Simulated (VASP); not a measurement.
Method: HSE06 screened hybrid, VASP's PBE PAW potentials (set 64) (plane waves; VASP).

VASP ran on this input.

### INCAR
```
! general
SYSTEM    =  HgSe
PREC      =  Accurate
ENCUT     =  520
LREAL     =  .FALSE.   ! projection in real space or not
LASPH     =  .TRUE.   ! aspherical one-centre terms
ISYM      =  3

! electronic loop
EDIFF     =  1E-6   ! SCF stop (eV)
NELM      =  60   ! most electronic steps
ALGO      =  Normal
LMAXMIX   =  6

! smearing
ISMEAR    =  0   ! Gaussian
SIGMA     =  0.05

! functional
GGA       =  PE
LHFCALC   =  .TRUE.
AEXX      =  0.25
HFSCREEN  =  0.2   ! 1/Angstrom
PRECFOCK  =  Fast

! ions
ISIF      =  2

! output
LWAVE     =  .FALSE.
LCHARG    =  .FALSE.
```

KPOINTS:
```
kpoints
0
Gamma
6 6 6
```

File POSCAR:
```
HgSe
1
    0.0000000000     3.0707220014     3.0707220014
    3.0707220014     0.0000000000     3.0707220014
    3.0707220014     3.0707220014     0.0000000000
Hg Se
1 1
Direct
  0.0000000000   0.0000000000   0.0000000000
  0.2500000000   0.2500000000   0.2500000000
```

POTCAR, in this order: Hg Se (PBE.64 set). Program: vasp_std. Read from the step before: WAVECAR.

The run wrote:

**OUTCAR**
```
 ion  position               nearest neighbor table
   1  0.000  0.000  0.000-   2 2.66   2 2.66   2 2.66   2 2.66
   2  0.250  0.250  0.250-   1 2.66   1 2.66   1 2.66   1 2.66
  LATTYP: Found a face centered cubic cell.
 ALAT       =     6.1414440028
 Subroutine PRICEL returns:
 Original cell was already a primitive cell.
 Subroutine GETGRP returns: Found 24 space group operations
The static configuration has the point symmetry T_d .
The dynamic configuration has the point symmetry T_d .
 Subroutine INISYM returns: Found 24 space group operations
 Subroutine IBZKPT returns following result:
 Found     16 irreducible k-points:

 Following reciprocal coordinates:
            Coordinates               Weight
  0.000000  0.000000  0.000000      1.000000
  0.166667  0.000000  0.000000      8.000000
  0.333333  0.000000  0.000000      8.000000
  0.500000  0.000000  0.000000      4.000000
  0.166667  0.166667  0.000000      6.000000
  0.333333  0.166667  0.000000     24.000000
  0.500000  0.166667  0.000000     24.000000
 -0.333333  0.166667  0.000000     24.000000
 -0.166667  0.166667  0.000000     12.000000
  0.333333  0.333333  0.000000      6.000000
  0.500000  0.333333  0.000000     24.000000
 -0.333333  0.333333  0.000000     12.000000
  0.500000  0.500000  0.000000      3.000000
  0.500000  0.333333  0.166667     24.000000
 -0.333333  0.333333  0.166667     24.000000
 -0.333333  0.500000  0.166667     12.000000
 Subroutine IBZKPT_HF returns following result:
   k-points           NKPTS =     16   k-points in BZ     NKDIM =    216   number of bands    NBANDS=     13
   number of dos      NEDOS =    301   number of ions     NIONS =      2
   total plane-waves  NPLWV =  32768
   dimension x,y,z NGX =    32 NGY =   32 NGZ =   32
   dimension x,y,z NGXF=    64 NGYF=   64 NGZF=   64
   ions per type =               1   1
   PREC   = accura    normal or accurate (medium, high low for compatibility)
   ISTART =      1    job   : 0-new  1-cont  2-samecut
   ICHARG =      0    charge: 1-file 2-atom 10-const
   ISPIN  =      1    spin polarized calculation?
   LNONCOLLINEAR =      F non collinear calculations
   LSORBIT =      F    spin-orbit coupling
   INIWAV =      1    electr: 0-lowe 1-rand  2-diag
   ENCUT  =  520.0 eV  38.22 Ry    6.18 a.u.   8.07  8.07  8.07*2*pi/ulx,y,z
   NELM   =     60;   NELMIN=  2; NELMDL=  0     # of ELM steps
   EDIFF  = 0.1E-05   stopping-criterion for ELM
   LREAL  =      F    real-space projection
   NLSPLINE    = F    spline interpolate recip. space projectors
   LMAXMIX     =    6 max onsite mixed and CHGCAR
   VOSKOWN=      0    Vosko Wilk Nusair interpolation
   EDIFFG = 0.1E-04   stopping-criterion for IOM
   NSW    =      0    number of steps for IOM
   NBLOCK =      1;   KBLOCK =      1    inner block; outer block
   IBRION =     -1    ionic relax: 0-MD 1-quasi-New 2-CG
   NFREE  =      0    steps in history (QN), initial steepest desc. (CG)
   ISIF   =      2    stress and relaxation
   ISYM   =      3    0-nonsym 1-usesym 2-fastsym
   TEIN   =    0.0    initial temperature
   TEBEG  =    0.0;   TEEND  =   0.0 temperature during run
   SMASS  =  -3.00    Nose mass-parameter (am)
   PSTRESS=    0.0 pullay stress
   NELECT =      18.0000    total number of electrons
   EFERMI =   0.00;   METHOD = LEGACY
   ISMEAR =     0;   SIGMA  =   0.05  broadening in eV -4-tet -1-fermi 0-gaus
   IALGO  =     38    algorithm
   LDIAG  =      T    sub-space diagonalisation (order eigenvalues)
   IMIX   =      1    mixing-type and parameters
     AMIX     =   0.40;   BMIX     =  1.00
     AMIX_MAG =   1.60;   BMIX_MAG =  1.00
     AMIN     =   0.10
   GGA     = PE    functional components
   VOSKOWN =     0    Vosko Wilk Nusair interpolation
...
```

**OSZICAR**
```
       N       E                     dE             d eps       ncg     rms          rms(c)
DAV:   1    -0.529167009153E+01   -0.52917E+01   -0.49605E-01   426   0.897E+00    0.251E+00
DAV:   2    -0.529635502741E+01   -0.46849E-02   -0.48864E-02   456   0.271E+00    0.142E+00
DAV:   3    -0.529475221002E+01    0.16028E-02   -0.45561E-03   476   0.850E-01    0.864E-01
DAV:   4    -0.529433623819E+01    0.41597E-03   -0.54649E-04   466   0.241E-01    0.512E-01
DAV:   5    -0.529422457775E+01    0.11166E-03   -0.10443E-04   451   0.917E-02    0.304E-01
DAV:   6    -0.529419535429E+01    0.29223E-04   -0.25480E-05   446   0.460E-02    0.179E-01
DAV:   7    -0.529418610564E+01    0.92487E-05   -0.44536E-06   446   0.212E-02    0.104E-01
DAV:   8    -0.529418303409E+01    0.30716E-05   -0.18437E-06   426   0.124E-02    0.613E-02
DAV:   9    -0.529418255759E+01    0.47650E-06   -0.71730E-07   276   0.732E-03
   1 F= -.52941826E+01 E0= -.52940040E+01  d E =-.357089E-03
```

### OUTCAR
```
------------------------ aborting loop because EDIFF is reached ----------------------------------------
  FORCE on cell =-STRESS in cart. coord.  units (eV):
  Direction    XX          YY          ZZ          XY          YZ          ZX
  --------------------------------------------------------------------------------------
  Total        0.4131590      0.4131590      0.4131590      0.0000000     -0.0000000     -0.0000000
  in kB       11.4307920     11.4307920     11.4307920      0.0000000     -0.0000000     -0.0000000
  external PRESSURE =      11.4307920 kB  Pullay stress =       0.0000000 kB
  volume of cell :       57.91
      direct lattice vectors                 reciprocal lattice vectors
     0.000000000  3.070722001  3.070722001    -0.162828156  0.162828156  0.162828156
     3.070722001  0.000000000  3.070722001     0.162828156 -0.162828156  0.162828156
     3.070722001  3.070722001  0.000000000     0.162828156  0.162828156 -0.162828156
  FREE ENERGIE OF THE ION-ELECTRON SYSTEM (eV)
  ---------------------------------------------------
  free  energy   TOTEN  =        -5.2941825576 eV

  energy  without entropy=       -5.2938254689  energy(sigma->0) =       -5.29400401

  exchange ACFDT corr.  =         0.00000000  see jH, gK, PRB 81, 115126
```
(Selected blocks of OUTCAR.)

The compound is HgSe in the zinc blende structure. This cell is one point of a volume scan, at 0.94 of the reference volume. The cell's shape comes from a PBE relaxation.
